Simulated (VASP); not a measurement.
# Sc3N2O2 in VASP: further runs

Runs on Sc3N2O2. Level: PBEsol. Tasks: single point.

Everything below comes from runs of VASP 6.6.1. Logs are shortened: lines on timing, memory, paths and dates and some standing lists are left out, and cuts for length are marked.

### 1 The cell of the first run

The cell holds a slab with vacuum, 7 atoms: a = 3.205 Å, b = 3.205 Å, c = 21.700 Å, α = 90.00°, β = 90.00°, γ = 120.00°.

### 2 Single point, PBEsol, collinear spin, ferromagnetic start

File INCAR:

```
PREC = Accurate
ENCUT = 520
EDIFF = 1E-7
ISMEAR = -1
SIGMA = 0.05
LREAL = False
LASPH = True
NELM = 150
ALGO = Normal
ISIF = 2
LWAVE = False
LCHARG = False
ISPIN = 2
MAGMOM = 0.3 0.3 0 0 0 0.3 0.3
LORBIT = 11
LMAXMIX = 4
GGA = PS
NBANDS = 40
```

File KPOINTS:

```
Automatic mesh
0
Gamma
  12 12 1
```

File POSCAR:

```
Sc3N2O2
1.0
    3.2051961261      0.0000000000      0.0000000000
   -1.6025980630      2.7757812693      0.0000000000
    0.0000000000      0.0000000000     21.7000000000
O Sc N
2 3 2
Direct
    0.6666666667      0.3333333333      0.6590346362
    0.6666666667      0.3333333333      0.3409653638
    0.3333333333      0.6666666667      0.6244956773
    0.6666666667      0.3333333333      0.5000000000
    0.0000000000      0.0000000000      0.3755043227
    0.0000000000      0.0000000000      0.5553228397
    0.3333333333      0.6666666667      0.4446771603
```

Potentials or basis: VASP PAW PBE potentials, release 64 (O, Sc_sv, N).

On the command line:

```sh
cat potpaw_PBE.64/O/POTCAR potpaw_PBE.64/Sc_sv/POTCAR potpaw_PBE.64/N/POTCAR > POTCAR
mpirun -np 1 vasp_std > vasp.out
```

OUTCAR:

```text
PREC = Accurate
   ENCUT = 520
   EDIFF = 1E-7
   ISMEAR = -1
   LREAL = False
   LASPH = True
   NELM = 150
   ISIF = 2
   ISPIN = 2
   LORBIT = 11
   GGA = PS

 ion  position               nearest neighbor table
   1  0.667  0.333  0.659-   3 2.00   3 2.00   3 2.00
   2  0.667  0.333  0.341-   5 2.00   5 2.00   5 2.00
   3  0.333  0.667  0.624-   1 2.00   1 2.00   1 2.00   6 2.38   6 2.38   6 2.38   4 3.27   4 3.27
                             4 3.27
   4  0.667  0.333  0.500-   6 2.21   7 2.21   7 2.21   6 2.21   6 2.21   7 2.21   5 3.27   3 3.27
                             3 3.27   5 3.27   5 3.27   3 3.27
   5  0.000  0.000  0.376-   2 2.00   2 2.00   2 2.00   7 2.38   7 2.38   7 2.38   4 3.27   4 3.27
                             4 3.27
   6  0.000  0.000  0.555-   4 2.21   4 2.21   4 2.21   3 2.38   3 2.38   3 2.38
   7  0.333  0.667  0.445-   4 2.21   4 2.21   4 2.21   5 2.38   5 2.38   5 2.38

  LATTYP: Found a hexagonal cell.
 ALAT       =     3.2051961261
 C/A-ratio  =     6.7702565292

  Lattice vectors:

 A1 = (   3.2051961261,   0.0000000000,   0.0000000000)
 A2 = (  -1.6025980630,   2.7757812693,   0.0000000000)
 A3 = (   0.0000000000,   0.0000000000,  21.7000000000)

Analysis of symmetry for initial positions (statically):
=====================================================================
 Subroutine PRICEL returns:
 Original cell was already a primitive cell.

 Routine SETGRP: Setting up the symmetry group for a
 hexagonal supercell.

 Subroutine GETGRP returns: Found 12 space group operations
 (whereof  6 operations were pure point group operations)
 out of a pool of 24 trial point group operations.

The static configuration has the point symmetry C_3v.
 The point group associated with its full space group is D_3d.

Analysis of symmetry for dynamics (positions and initial velocities):
=====================================================================
 Subroutine PRICEL returns:
 Original cell was already a primitive cell.

 Routine SETGRP: Setting up the symmetry group for a
 hexagonal supercell.

 Subroutine GETGRP returns: Found 12 space group operations
 (whereof  6 operations were pure point group operations)
 out of a pool of 24 trial point group operations.

The dynamic configuration has the point symmetry C_3v.
 The point group associated with its full space group is D_3d.

Analysis of structural, dynamic, and magnetic symmetry:
=====================================================================
 Subroutine PRICEL returns:
 Original cell was already a primitive cell.
[... 154 lines left out ...]

 Free energy of the ion-electron system (eV)
  ---------------------------------------------------
  ext. energy  EPLUGINS =         0.00000000
  ---------------------------------------------------
  free energy    TOTEN  =       -63.95652077 eV

  energy without entropy =      -63.94028989  energy(sigma->0) =      -63.94840533

 E-fermi :  -2.8008     XC(G=0):  -5.3067

 val. band max:       -2.8064143091   @ k =   0.1667   0.1667   0.0000
 cond. band min:      -2.6305023745   @ k =   0.2500  -0.0000   0.0000
 fundamental gap:      0.1759119346
 Fermi energy:        -2.8007523446

 spin component 1

 k-point     1 :       0.0000    0.0000    0.0000
  band No.  band energies     occupation
      1     -49.6815      1.00000
      2     -49.6762      1.00000
      3     -49.5601      1.00000
      4     -28.7154      1.00000
      5     -28.5635      1.00000
      6     -28.3201      1.00000
[... 787 lines left out ...]
     38       4.4829      0.00000
     39       4.4829      0.00000
 Fermi energy:        -2.8007523446

 spin component 2

 k-point     1 :       0.0000    0.0000    0.0000
  band No.  band energies     occupation
      1     -49.6815      1.00000
      2     -49.6762      1.00000
      3     -49.5601      1.00000
      4     -28.7154      1.00000
      5     -28.5635      1.00000
      6     -28.3201      1.00000
[... 787 lines left out ...]
     38       4.4829      0.00000
     39       4.4829      0.00000
 [bands above 39 left out]

------------------------ aborting loop because EDIFF is reached ----------------------------------------

  FORCE on cell =-STRESS in cart. coord.  units (eV):
  Direction    XX          YY          ZZ          XY          YZ          ZX
  --------------------------------------------------------------------------------------
  -------------------------------------------------------------------------------------
  Total        0.5823342      0.5823342      0.2914704      0.0000000      0.0000000      0.0000000
  in kB        4.8326276      4.8326276      2.4188303      0.0000000      0.0000000      0.0000000
  external PRESSURE =       4.0280285 kB  Pullay stress =       0.0000000 kB

 VOLUME and BASIS-vectors are now :
 -----------------------------------------------------------------------------
  energy-cutoff  :      520.00
  volume of cell :      193.06
      direct lattice vectors                 reciprocal lattice vectors
     3.205196126  0.000000000  0.000000000     0.311993388  0.180129467  0.000000000
    -1.602598063  2.775781269  0.000000000     0.000000000  0.360258934  0.000000000
     0.000000000  0.000000000 21.700000000     0.000000000  0.000000000  0.046082949

 POSITION                                       TOTAL-FORCE (eV/Angst)
 -----------------------------------------------------------------------------------
      1.60260      0.92526     14.30105         0.000000     -0.000000      0.076484
      1.60260      0.92526      7.39895        -0.000000      0.000000     -0.076484
     -0.00000      1.85052     13.55156        -0.000000     -0.000000     -0.034949
      1.60260      0.92526     10.85000        -0.000000      0.000000      0.000000
      0.00000      0.00000      8.14844         0.000000     -0.000000      0.034949
      0.00000      0.00000     12.05051        -0.000000      0.000000      0.022343
     -0.00000      1.85052      9.64949         0.000000     -0.000000     -0.022343
 -----------------------------------------------------------------------------------
    total drift:                               -0.000000      0.000000     -0.000000

  FREE ENERGIE OF THE ION-ELECTRON SYSTEM (eV)
  ---------------------------------------------------
  free  energy   TOTEN  =       -63.9565207659 eV

  energy  without entropy=      -63.9402898862  energy(sigma->0) =      -63.94840533

 total charge

# of ion       s       p       d       tot
------------------------------------------
    1        1.569   3.471   0.000   5.040
    2        1.569   3.471   0.000   5.040
    3        2.222   6.272   1.186   9.680
    4        2.224   6.272   1.189   9.685
    5        2.222   6.272   1.186   9.680
    6        1.255   2.383   0.000   3.638
    7        1.255   2.383   0.000   3.638
--------------------------------------------------
tot         12.317  30.524   3.561  46.402

 magnetization (x)

# of ion       s       p       d       tot
------------------------------------------
    1        0.000   0.000   0.000   0.000
    2        0.000   0.000   0.000   0.000
    3        0.000   0.000   0.000   0.000
    4        0.000   0.000   0.000   0.000
    5        0.000   0.000   0.000   0.000
    6       -0.000  -0.000   0.000  -0.000
    7       -0.000  -0.000   0.000  -0.000
--------------------------------------------------
tot          0.000  -0.000   0.000  -0.000
```

OSZICAR:

```text
N       E                     dE             d eps       ncg     rms          rms(c)
DAV:   1     0.103270222045E+04    0.10327E+04   -0.24524E+04  3072   0.128E+03
DAV:   2     0.105173477521E+03   -0.92753E+03   -0.90172E+03  3472   0.491E+02
DAV:   3    -0.648216258855E+02   -0.17000E+03   -0.16474E+03  5280   0.215E+02
[... 23 lines left out ...]
DAV:  27    -0.639565197691E+02   -0.79760E-06   -0.16704E-08  2632   0.756E-04    0.146E-04
DAV:  28    -0.639565202145E+02   -0.44534E-06   -0.13547E-08  2608   0.623E-04    0.696E-05
DAV:  29    -0.639565204643E+02   -0.24985E-06   -0.10103E-08  2624   0.520E-04    0.798E-05
DAV:  30    -0.639565206733E+02   -0.20897E-06   -0.93691E-09  2592   0.460E-04    0.479E-05
DAV:  31    -0.639565207659E+02   -0.92659E-07   -0.51125E-09  2392   0.380E-04
   1 F= -.63956521E+02 E0= -.63948405E+02  d E =-.162309E-01  mag=    -0.0000
```

stdout:

```text
POSCAR found type information on POSCAR O ScN
 POSCAR found :  3 types and       7 ions
 scaLAPACK will be used
 -----------------------------------------------------------------------------
|                                                                             |
|                                                                             |
|     You enforced a specific xc type in the INCAR file but a different       |
|     I HOPE YOU KNOW WHAT YOU ARE DOING!                                     |
|                                                                             |
 -----------------------------------------------------------------------------

 LDA part: xc-table for (Slater+PW92), standard interpolation
 POSCAR, INCAR and KPOINTS ok, starting setup
 FFT: planning ... GRIDC
 FFT: planning ... GRID_SOFT
 FFT: planning ... GRID
 WAVECAR not read
 entering main loop
```

It took 8.9 min on 1 thread of Intel Xeon Platinum 8259CL at 2.50GHz (Skylake/Cascade Lake), shared host; peak memory 0.49 GiB.

What came out:

* Free energy: -63.9565 eV
* Largest force: 0.076 eV/Å
* Net moment: 0.00 μB per cell
* Valence electrons inside the program's atomic spheres: O 5.04; Sc 9.68, 9.69 (each value once); N 3.64

Forces in eV/Å, atoms in the order of the input:
```
O    0.000  0.000  0.076
O    0.000  0.000 -0.076
Sc   0.000  0.000 -0.035
Sc   0.000  0.000  0.000
Sc   0.000  0.000  0.035
N    0.000  0.000  0.022
N    0.000  0.000 -0.022
```

Caveat: there is no dipole correction, which matters where the two faces differ; the PAW data sets were made with another functional, which shifts forces and pressure a little.

### 3 Single point, PBEsol, collinear spin, ferromagnetic start

File INCAR:

```
SYSTEM = Sc3N2O2
PREC = Accurate
ENCUT = 520
EDIFF = 1E-7
ISMEAR = -1
SIGMA = 0.05
LREAL = .False.
LASPH = .True.
NELM = 150
ALGO = Normal
ISIF = 2
LWAVE = .False.
LCHARG = .False.
ISPIN = 2
MAGMOM = 0.3 0.3 0 0 0 0.3 0.3
LORBIT = 11
LMAXMIX = 4
LDIPOL = .True.
IDIPOL = 3
DIPOL = 0.5 0.5 0.500
GGA = PS
NBANDS = 40
```

File KPOINTS:

```
Automatic mesh
0
Gamma
  12 12 1
  0 0 0
```

POSCAR is that of step 2.

Potentials or basis: VASP PAW PBE potentials, release 64 (O, Sc_sv, N).

On the command line:

```sh
cat potpaw_PBE.64/O/POTCAR potpaw_PBE.64/Sc_sv/POTCAR potpaw_PBE.64/N/POTCAR > POTCAR
mpirun -np 1 vasp_std > vasp.out
```

Run time: 7 min. Hardware: 1 thread of Intel Xeon Platinum 8488C (Sapphire Rapids), shared host; peak memory 0.47 GiB.

The run converged. Its results:

```yaml
Free_energy: -63.9565 eV
Largest_force: 0.076 eV/Å
Net_moment: 0.00 μB per cell
Valence_electrons_inside_the_program's_atomic_spheres: O 5.04; Sc 9.68, 9.69 (each value once); N 3.64
```

Forces on the atoms (eV/Å):
```
O    0.000  0.000  0.076
O    0.000  0.000 -0.076
Sc   0.000  0.000 -0.035
Sc   0.000  0.000  0.000
Sc   0.000  0.000  0.035
N    0.000  0.000  0.022
N    0.000  0.000 -0.022
```

Levels at points of the mesh, in eV from the Fermi level:
Spin up:
```
           k point  band 26  band 27  band 28  band 29  band 30  band 31
(0.00, 0.00, 0.00)     0.29     0.77     0.77     4.17     4.17     4.41
(0.50, 0.00, 0.00)    -1.02    -0.31    -0.29     3.16     4.87     5.45
```
Spin down:
```csv
k point,band 24,band 25,band 26,band 27,band 28,band 29,band 30,band 31,band 32,band 33
"(0.00, 0.00, 0.00)",-1.01,-1.01,0.29,0.77,0.77,4.17,4.17,4.41,4.96,4.96
"(0.50, 0.00, 0.00)",-1.18,-1.15,-1.02,-0.31,-0.29,3.16,4.87,5.45,5.61,5.79
```

Caveat: the PAW data sets were made with another functional, which shifts forces and pressure a little.
